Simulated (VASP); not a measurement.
# Cd2CuO3 (Immm) in VASP: notebook

The runs below take Cd2CuO3 through relaxation of cell and atoms, with PBE.

Everything below comes from runs of VASP 6.6.1. Logs are shortened: lines on timing, memory, paths and dates and some standing lists are left out, and cuts for length are marked.

### 1 The crystal as given

The structure is orthorhombic, space group Immm (No. 71). Conventional cell: a = 3.400 Å, b = 3.950 Å, c = 12.500 Å, α = 90.00°, β = 90.00°, γ = 90.00°. Cd (site symmetry mm2) has 7 O at 2.48 to 2.61 Å as nearest neighbours. Cu (site symmetry mmm) is surrounded by 4 O at 1.94 to 1.98 Å. O (site symmetry mm2) is surrounded by 1 Cu at 1.94 Å. Around O (site symmetry mmm) lie 2 Cu at 1.98 Å.

The cell was built by a generator and needn't be a form met in nature.

### 2 Relaxation of cell and atoms, PBE

INCAR

```
PREC     = Normal         # precision mode
ENCUT    = 520            # plane-wave cutoff, eV
EDIFF    = 1E-4           # SCF threshold, eV
ISMEAR   = 0              # smearing method
SIGMA    = 0.15           # smearing width, eV
LREAL    = F              # projectors in reciprocal space
LASPH    = T              # aspherical terms in the spheres
NELM     = 60             # most SCF steps
ALGO     = Fast           # electronic algorithm
ISIF     = 3              # what is computed and relaxed
LWAVE    = F              # write WAVECAR
LCHARG   = F              # write CHGCAR
GGA      = PE             # functional
IBRION   = 2              # ionic algorithm
NSW      = 24             # ionic steps
EDIFFG   = -0.08          # ionic threshold
```

KPOINTS

```
Automatic mesh
0
Gamma
  5 5 5
```

POSCAR

```
Cd2CuO3
1.0
   -1.7000000000      1.9750000000      6.2500000000
    1.7000000000     -1.9750000000      6.2500000000
    1.7000000000      1.9750000000     -6.2500000000
Cd Cu O
2 1 3
Direct
    0.6450000000      0.6450000000      0.0000000000
    0.3550000000      0.3550000000      0.0000000000
    0.0000000000      0.0000000000      0.0000000000
    0.1550000000      0.1550000000      0.0000000000
    0.8450000000      0.8450000000      0.0000000000
    0.5000000000      0.0000000000      0.5000000000
```

Potentials or basis: VASP PAW PBE potentials, release 64 (Cd, Cu, O).

The run is started by

```sh
> cat potpaw_PBE.64/Cd/POTCAR potpaw_PBE.64/Cu/POTCAR potpaw_PBE.64/O/POTCAR > POTCAR
> mpirun -np 1 vasp_std > vasp.out
```

OUTCAR:

```text
PREC = Normal
   ENCUT = 520
   EDIFF = 1E-4
   ISMEAR = 0
   LREAL = F
   LASPH = T
   NELM = 60
   ISIF = 3
   GGA = PE
   IBRION = 2
   NSW = 24
   EDIFFG = -0.08

 ion  position               nearest neighbor table
   1  0.645  0.645  0.000-   6 2.48   6 2.48   5 2.50   4 2.61   4 2.61   4 2.61   4 2.61   3 3.17
                             3 3.17   3 3.17   3 3.17   2 3.63   2 3.70   2 3.70   2 3.70   2 3.70
   2  0.355  0.355  0.000-   6 2.48   6 2.48   4 2.50   5 2.61   5 2.61   5 2.61   5 2.61   3 3.17
                             3 3.17   3 3.17   3 3.17   1 3.63   1 3.70   1 3.70   1 3.70   1 3.70
   3  0.000  0.000  0.000-   4 1.94   5 1.94   6 1.98   6 1.98   1 3.17   1 3.17   1 3.17   1 3.17
                             2 3.17   2 3.17   2 3.17   2 3.17
   4  0.155  0.155  0.000-   3 1.94   2 2.50   1 2.61   1 2.61   1 2.61   1 2.61
   5  0.845  0.845  0.000-   3 1.94   1 2.50   2 2.61   2 2.61   2 2.61   2 2.61
   6  0.500  0.000  0.500-   3 1.98   3 1.98   1 2.48   2 2.48   2 2.48   1 2.48

  LATTYP: Found a body centered orthorhombic cell.
 ALAT       =     3.4000000000
 B/A-ratio  =     1.1617647059
 C/A-ratio  =     3.6764705882

  Lattice vectors:

 A1 = (  -1.7000000000,   1.9750000000,   6.2500000000)
 A2 = (   1.7000000000,  -1.9750000000,   6.2500000000)
 A3 = (   1.7000000000,   1.9750000000,  -6.2500000000)

Analysis of symmetry for initial positions (statically):
=====================================================================
 Subroutine PRICEL returns:
 Original cell was already a primitive cell.

 Routine SETGRP: Setting up the symmetry group for a
 body centered orthorhombic supercell.

 Subroutine GETGRP returns: Found  8 space group operations
 (whereof  8 operations were pure point group operations)
 out of a pool of  8 trial point group operations.

The static configuration has the point symmetry D_2h.

Analysis of symmetry for dynamics (positions and initial velocities):
=====================================================================
 Subroutine PRICEL returns:
 Original cell was already a primitive cell.

 Routine SETGRP: Setting up the symmetry group for a
 body centered orthorhombic supercell.

 Subroutine GETGRP returns: Found  8 space group operations
 (whereof  8 operations were pure point group operations)
 out of a pool of  8 trial point group operations.

The dynamic configuration has the point symmetry D_2h.

 Subroutine INISYM returns: Found  8 space group operations
 (whereof  8 operations are pure point group operations),
 and found     1 'primitive' translations

----------------------------------------------------------------------------------------

                                     Primitive cell

  volume of cell :      83.9375

  direct lattice vectors                    reciprocal lattice vectors
    -1.700000000  1.975000000  6.250000000     0.000000000  0.253164557  0.080000000
     1.700000000 -1.975000000  6.250000000     0.294117647  0.000000000  0.080000000
     1.700000000  1.975000000 -6.250000000     0.294117647  0.253164557  0.000000000

  length of vectors
     6.771493558  6.771493558  6.771493558     0.265503847  0.304803527  0.388068916

  position of ions in fractional coordinates (direct lattice)
     0.645000000  0.645000000  0.000000000
     0.355000000  0.355000000  0.000000000
     0.000000000  0.000000000  0.000000000
     0.155000000  0.155000000  0.000000000
     0.845000000  0.845000000  0.000000000
     0.500000000  0.000000000  0.500000000

  ion indices of the primitive-cell ions
   primitive index   ion index
                 1           1
                 2           2
                 3           3
                 4           4
                 5           5
                 6           6

----------------------------------------------------------------------------------------

 KPOINTS: Automatic mesh

Automatic generation of k-mesh.
 Grid dimensions read from file:
 generate k-points for:    5    5    5

 Generating k-lattice:

  Cartesian coordinates                     Fractional coordinates (reciprocal lattice)
     0.000000000  0.050632911  0.016000000     0.200000000 -0.000000000  0.000000000
     0.058823529  0.000000000  0.016000000     0.000000000  0.200000000  0.000000000
     0.058823529  0.050632911  0.000000000     0.000000000 -0.000000000  0.200000000

  Length of vectors
     0.053100769  0.060960705  0.077613783

  Shift w.r.t. Gamma in fractional coordinates (k-lattice)
     0.000000000  0.000000000  0.000000000

 Subroutine IBZKPT returns following result:
 ===========================================

 Found     27 irreducible k-points:

 Following reciprocal coordinates:
            Coordinates               Weight
  0.000000  0.000000  0.000000      1.000000
  0.200000  0.000000 -0.000000      4.000000
  0.400000  0.000000 -0.000000      4.000000
  0.000000  0.200000 -0.000000      4.000000
  0.200000  0.200000 -0.000000      8.000000
  0.400000  0.200000 -0.000000      8.000000
[... 16 lines left out ...]
 -0.400000 -0.200000  0.200000      4.000000
 -0.200000 -0.200000  0.200000      2.000000
 [... further k-points ...]
   k-points           NKPTS =     27   k-points in BZ     NKDIM =     27   number of bands    NBANDS=     31
   number of dos      NEDOS =    301   number of ions     NIONS =      6
   total plane-waves  NPLWV =  64000
   dimension x,y,z NGX =    40 NGY =   40 NGZ =   40
   dimension x,y,z NGXF=    80 NGYF=   80 NGZF=   80
   ions per type =               2   1   3
   NGX,Y,Z   is equivalent  to a cutoff of   9.82,  9.82,  9.82 a.u.
   NGXF,Y,Z  is equivalent  to a cutoff of  19.64, 19.64, 19.64 a.u.
 SYSTEM =  unknown system
   PREC   = normal    normal or accurate (medium, high low for compatibility)
   ISTART =      0    job   : 0-new  1-cont  2-samecut
   ICHARG =      2    charge: 1-file 2-atom 10-const
   ISPIN  =      1    spin polarized calculation?
   LNONCOLLINEAR =      F non collinear calculations
   LSORBIT =      F    spin-orbit coupling
   LASPH  =      T    aspherical Exc in radial PAW
   ENCUT  =  520.0 eV  38.22 Ry    6.18 a.u.  12.59 12.59 12.59*2*pi/ulx,y,z
   NELM   =     60;   NELMIN=  2; NELMDL= -5     # of ELM steps
   EDIFF  = 0.1E-03   stopping-criterion for ELM
   LREAL  =      F    real-space projection
   EDIFFG = -.8E-01   stopping-criterion for IOM
   NSW    =     24    number of steps for IOM
   IBRION =      2    ionic relax: 0-MD 1-quasi-New 2-CG
   NFREE  =      1    steps in history (QN), initial steepest desc. (CG)
   ISIF   =      3    stress and relaxation
   ISYM   =      2    0-nonsym 1-usesym 2-fastsym
   POTIM  = 0.5000    time-step for ionic-motion
   TEBEG  =    0.0;   TEEND  =   0.0 temperature during run
   PSTRESS=    0.0 pullay stress
   NELECT =      53.0000    total number of electrons
   NUPDOWN=      -1.0000    fix difference up-down
   EMIN   =  10.00;   EMAX   =-10.00  energy-range for DOS
   EFERMI =   0.00;   METHOD = LEGACY
   ISMEAR =     0;   SIGMA  =   0.15  broadening in eV -4-tet -1-fermi 0-gaus
   EFERMI_NEDOS =   21; number of points for ismear=-14 and -15
   IALGO  =     68    algorithm
   IMIX   =      4    mixing-type and parameters
     AMIX     =   0.40;   BMIX     =  1.00
     AMIX_MAG =   1.60;   BMIX_MAG =  1.00
  volume/ion in A,a.u.               =      13.99        94.41
  Fermi-wavevector in a.u.,A,eV,Ry     =   1.404477  2.654078 26.838267  1.972557
  Thomas-Fermi vector in A             =   2.527035
   LORBIT       =      0    0 simple, 1 ext, 2 COOP (PROOUT), +10 PAW based schemes
   GGA     = PE    functional components
   LHFCALC =     F    Hartree Fock is set to
   AEXX    =    0.0000 exact exchange contribution
   IVDW    =     0    specifies the selected vdW correction
   LEPSILON=     F    determine dielectric tensor
   LRPA    =     F    only Hartree local field effects (RPA)
 conjugate gradient relaxation of ions
 non-spin polarized calculation
 RMM-DIIS sequential band-by-band and
 Gauss-broadening in eV      SIGMA  =   0.15
  energy-cutoff  :      520.00
  volume of cell :       83.94
 maximum number of plane-waves:      2279
   NGX = 25   NGY = 25   NGZ = 25

--------------------------------------- Ionic step        1  -------------------------------------------

 number of electron      53.0000016 magnetization

 Free energy of the ion-electron system (eV)
  ---------------------------------------------------
  ext. energy  EPLUGINS =         0.00000000
  ---------------------------------------------------
  free energy    TOTEN  =       -24.39079422 eV

  energy without entropy =      -24.37025590  energy(sigma->0) =      -24.38052506

------------------------ aborting loop because EDIFF is reached ----------------------------------------

  FORCE on cell =-STRESS in cart. coord.  units (eV):
  Direction    XX          YY          ZZ          XY          YZ          ZX
  --------------------------------------------------------------------------------------
  -------------------------------------------------------------------------------------
  Total       -4.4997590     -4.9281576     -3.8248475      0.0000000      0.0000000      0.0000000
  in kB      -85.8902381    -94.0673994    -73.0077019      0.0000000      0.0000000      0.0000000
  external PRESSURE =     -84.3217798 kB  Pullay stress =       0.0000000 kB
[... 101 lines left out ...]
  FREE ENERGIE OF THE ION-ELECTRON SYSTEM (eV)
  ---------------------------------------------------
  free  energy   TOTEN  =       -24.6291625214 eV

  energy  without entropy=      -24.6089945081  energy(sigma->0) =      -24.61907851

[... ionic steps 4 to 14 ...]

--------------------------------------- Ionic step       15  -------------------------------------------

 number of electron      53.0000015 magnetization

------------------------ aborting loop because EDIFF is reached ----------------------------------------
[... 75 lines left out ...]
--------------------------------------- Ionic step       17  -------------------------------------------

 number of electron      53.0000019 magnetization

 Free energy of the ion-electron system (eV)
  ---------------------------------------------------
  ext. energy  EPLUGINS =         0.00000000
  ---------------------------------------------------
  free energy    TOTEN  =       -24.71947499 eV

  energy without entropy =      -24.69821257  energy(sigma->0) =      -24.70884378

 E-fermi :   3.2930     XC(G=0): -11.5067

 val. band max:        3.2921344715   @ k =   0.2000   0.4000  -0.0000
 cond. band min:       3.3258038563   @ k =  -0.2000  -0.2000   0.2000
 fundamental gap:      0.0336693848
 Fermi energy:         3.2930211285

 k-point     1 :       0.0000    0.0000    0.0000
  band No.  band energies     occupation
      1     -15.4228      2.00000
      2     -14.2254      2.00000
      3     -14.1720      2.00000
      4      -4.8169      2.00000
      5      -4.6717      2.00000
      6      -4.3929      2.00000
[... 805 lines left out ...]
     30       8.1162      0.00000
     31      11.5740      0.00000

 [... further k-points ...]
[... 5 lines left out ...]
  --------------------------------------------------------------------------------------
  -------------------------------------------------------------------------------------
  Total        0.2446275      0.2943080      0.2019704      0.0000000      0.0000000      0.0000000
  in kB        5.1874685      6.2409717      4.2828999      0.0000000      0.0000000      0.0000000
  external PRESSURE =       5.2371134 kB  Pullay stress =       0.0000000 kB
[... 21 lines left out ...]
  FREE ENERGIE OF THE ION-ELECTRON SYSTEM (eV)
  ---------------------------------------------------
  free  energy   TOTEN  =       -24.7194749940 eV

  energy  without entropy=      -24.6982125660  energy(sigma->0) =      -24.70884378

 reached required accuracy - stopping structural energy minimisation
```

It took 8.5 min on 1 thread of Intel Xeon Platinum 8488C (Sapphire Rapids), shared host; peak memory 0.29 GiB.

What came out:

| Item | Value |
| --- | --- |
| Free energy | -24.7195 eV |
| Relaxed volume | 12.59 Å³/atom |
| Relaxed cell | a = 6.637 Å, b = 6.637 Å, c = 6.637 Å, α = 151.85°, β = 146.68°, γ = 44.16° |
| Space group after relaxing (to 0.05 Å) | Immm (No. 71) |
| Energy gained by relaxing | 54.8 meV/atom |
| Ionic steps | 17 |
| Pressure after relaxing | 0.5 GPa |
| Largest force after relaxing | 0.078 eV/Å |
| Band gap on the k mesh | none (metal or under the smearing width) |

Forces on the atoms (eV/Å):
```
Cd   0.000  0.000  0.052
Cd   0.000  0.000 -0.052
Cu   0.000  0.000  0.000
O    0.000  0.000 -0.078
O    0.000  0.000  0.078
O    0.000  0.000  0.000
```

The path:
```
step  energy change (eV)  largest force (eV/Å)  pressure (GPa)  volume (Å³)
   1              0.0000                0.5531           -8.43        83.94
   2             -0.2321                0.7939            2.75        75.31
   3             -0.2384                0.7360            1.22        76.25
   4             -0.3162                0.3088            1.34        75.35
   5             -0.3225                0.1563            1.49        74.96
   6             -0.3226                0.2119            2.80        75.00
   7             -0.3139                0.2240           -2.75        77.36
   8             -0.3276                0.1261            0.51        75.85
   9             -0.3272                0.1556            1.26        76.14
  10             -0.3228                0.1849           -1.92        76.75
  11             -0.3260                0.1609           -0.95        76.37
  12             -0.3266                0.1481           -0.85        76.28
  13             -0.3269                0.1453           -0.68        76.21
  14             -0.3270                0.1478           -1.62        76.17
  15             -0.3239                0.0255            2.47        74.84
  16             -0.3288                0.0985           -0.03        75.63
  17             -0.3287                0.0782            0.52        75.55
```

Final structure:
```cif
data_structure
_symmetry_space_group_name_H-M 'P 1'
_symmetry_Int_Tables_number 1
_cell_length_a 6.6374
_cell_length_b 6.6374
_cell_length_c 6.6374
_cell_angle_alpha 151.853
_cell_angle_beta 146.682
_cell_angle_gamma 44.162
_cell_volume 75.55
loop_
_atom_site_label
_atom_site_type_symbol
_atom_site_fract_x
_atom_site_fract_y
_atom_site_fract_z
_atom_site_occupancy
Cd1 Cd 0.65183 0.65183 0.00000 1
Cd2 Cd 0.34817 0.34817 0.00000 1
Cu1 Cu 0.00000 0.00000 0.00000 1
O1 O 0.16049 0.16049 0.00000 1
O2 O 0.83951 0.83951 0.00000 1
O3 O 0.50000 0.00000 0.50000 1
```

Levels at points of the mesh, in eV from the Fermi level:
```
           k point  band 25  band 26  band 27  band 28  band 29  band 30
(0.00, 0.00, 0.00)    -1.64    -1.52    -1.34    -0.54     3.17     5.18
```

Caveat: the k mesh is coarse (spacing up to 0.49 Å⁻¹), so the values aren't converged; an odd number of electrons without spin polarisation forces a metal; a magnetic or distorted state may lie lower; the run has no spin polarisation; semilocal functionals often make such compounds metallic where correlation or magnetic order opens a gap, which also shifts bond lengths; the relaxation stopped at a loose force limit of 0.08 eV/Å, so its end isn't a converged minimum. With open d or f shells a metallic result of PBE can be an artefact of self-interaction; +U or a hybrid may open a gap.

### 3 Relaxation of cell and atoms, PBE

This run uses another cell than the first one, of the same volume but with other edges.

INCAR is that of step 2.

KPOINTS is that of step 2.

POSCAR

```
Cd2CuO3
1.0
   -1.5750000000      2.6000000000      5.1250000000
    1.5750000000     -2.6000000000      5.1250000000
    1.5750000000      2.6000000000     -5.1250000000
Cd Cu O
2 1 3
Direct
    0.3330000000      0.3330000000      0.0000000000
    0.6670000000      0.6670000000      0.0000000000
    0.0000000000      0.0000000000      0.0000000000
    0.1450000000      0.6450000000      0.5000000000
    0.8550000000      0.3550000000      0.5000000000
    0.5000000000      0.0000000000      0.5000000000
```

Potentials or basis: VASP PAW PBE potentials, release 64 (Cd, Cu, O).

The run is started by

```sh
> cat potpaw_PBE.64/Cd/POTCAR potpaw_PBE.64/Cu/POTCAR potpaw_PBE.64/O/POTCAR > POTCAR
> mpirun -np 1 vasp_std > vasp.out
```

Run time: 5.8 min. Hardware: 1 thread of Intel Xeon Platinum 8488C (Sapphire Rapids), shared host; peak memory 0.25 GiB.

Results (log left out):

| Item | Value |
| --- | --- |
| Free energy | -24.4875 eV |
| Relaxed volume | 12.32 Å³/atom |
| Relaxed cell | a = 5.623 Å, b = 5.623 Å, c = 5.623 Å, α = 146.78°, β = 130.01°, γ = 61.35° |
| Space group after relaxing (to 0.05 Å) | Immm (No. 71) |
| Energy gained by relaxing | 72.7 meV/atom |
| Ionic steps | 13 |
| Pressure after relaxing | 0.8 GPa |
| Largest force after relaxing | 0.049 eV/Å |
| Band gap on the k mesh | none (metal or under the smearing width) |

Forces in eV/Å, atoms in the order of the input:
```
Cd   0.000  0.000 -0.049
Cd   0.000  0.000  0.049
Cu   0.000  0.000  0.000
O    0.000  0.000 -0.021
O    0.000  0.000  0.021
O    0.000  0.000  0.000
```

Stress tensor (GPa, compression positive):
```
0.91 0.00 0.00
0.00 0.66 0.00
0.00 0.00 0.81
```

The path:
```tsv
step	energy change (eV)	largest force (eV/Å)	pressure (GPa)	volume (Å³)
1	0.0000	0.1450	-11.67	83.95
2	-0.3042	0.5107	6.69	72.14
3	-0.3694	0.2830	-0.10	75.37
4	-0.3693	0.3036	-0.58	75.11
5	-0.3519	0.4043	3.71	73.62
6	-0.3680	0.3219	1.09	74.78
7	-0.3993	0.1322	1.23	74.61
8	-0.4161	0.0966	1.25	74.34
9	-0.4206	0.0675	-2.08	75.60
10	-0.4216	0.0802	-0.71	75.19
11	-0.4266	0.0221	-0.58	75.03
12	-0.4335	0.1669	-0.33	74.52
13	-0.4360	0.0486	0.79	73.89
```

Final structure:
```
CELL_PARAMETERS angstrom
-1.60757 2.37616 4.83619
1.60757 -2.37616 4.83619
1.60757 2.37616 -4.83619
ATOMIC_POSITIONS crystal
Cd 0.33207 0.33207 0.00000
Cd 0.66793 0.66793 0.00000
Cu 0.00000 0.00000 0.00000
O 0.14612 0.64612 0.50000
O 0.85388 0.35388 0.50000
O 0.50000 0.00000 0.50000
```

Levels at points of the mesh, in eV from the Fermi level:
| k point | band 24 | band 25 | band 26 | band 27 | band 28 | band 29 |
| --- | --- | --- | --- | --- | --- | --- |
| (0.00, 0.00, 0.00) | -1.32 | -1.28 | -1.27 | -0.60 | 0.15 | 5.69 |

Caveat: the k mesh is coarse (spacing up to 0.47 Å⁻¹), so the values aren't converged; an odd number of electrons without spin polarisation forces a metal; a magnetic or distorted state may lie lower; the run has no spin polarisation; semilocal functionals often make such compounds metallic where correlation or magnetic order opens a gap, which also shifts bond lengths; the relaxation stopped at a loose force limit of 0.08 eV/Å, so its end isn't a converged minimum. With open d or f shells a metallic result of PBE can be an artefact of self-interaction; +U or a hybrid may open a gap.
